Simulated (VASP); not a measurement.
## WO3 (space group Pm-3m): computed properties

These are r2SCAN meta-GGA, VASP's PBE PAW potentials (set 64) (plane waves; VASP 6.6.1) values and carry that method's errors.

| Quantity | Value |
|---|---|
| space group | Pm-3m (221) |
| cell | a = 3.808 Å, b = 3.808 Å, c = 3.808 Å, α = 90.00°, β = 90.00°, γ = 90.00° |
| volume per atom | 13.80 Å³/atom |
| band gap (over mesh and band path) | 0.91 eV |
| smallest direct gap (over mesh and band path) | 2.03 eV |
| Hill bulk modulus | 256 GPa |
| Hill shear modulus | 137 GPa |
| Poisson's ratio | 0.273 |
| band-edge character without spin-orbit coupling | indirect, R to Γ |
| band gap with spin-orbit coupling | 0.68 eV |
| density | 6.97 g/cm³ |
| mean ε∞ (independent particles) | 7.77 |
| optical Γ-point spectrum | 314i (×3), 212 (×3), 582 (×3) cm⁻¹ |
| C11 | 665 GPa |
| C12 | 51.5 GPa |
| C44 | 74.4 GPa |

```yaml
crystal:
  lattice:
    - [3.80773, 0.00000, 0.00000]
    - [0.00000, 3.80773, 0.00000]
    - [0.00000, 0.00000, 3.80773]
  atoms:
    - { symbol: W, position: [0.00000, 0.00000, 0.00000] }
    - { symbol: O, position: [0.00000, 0.00000, 0.50000] }
    - { symbol: O, position: [0.50000, 0.00000, 0.00000] }
    - { symbol: O, position: [0.00000, 0.50000, 0.00000] }
```

Unless said otherwise, spin-orbit coupling is left out, though it shifts the bands of the heavy elements here.

The structure comes from a computed database's WO3 entry (Pm-3m); how it stands against other phases isn't given here. It was relaxed first. Symmetry was kept, so distortions that lower it aren't found.
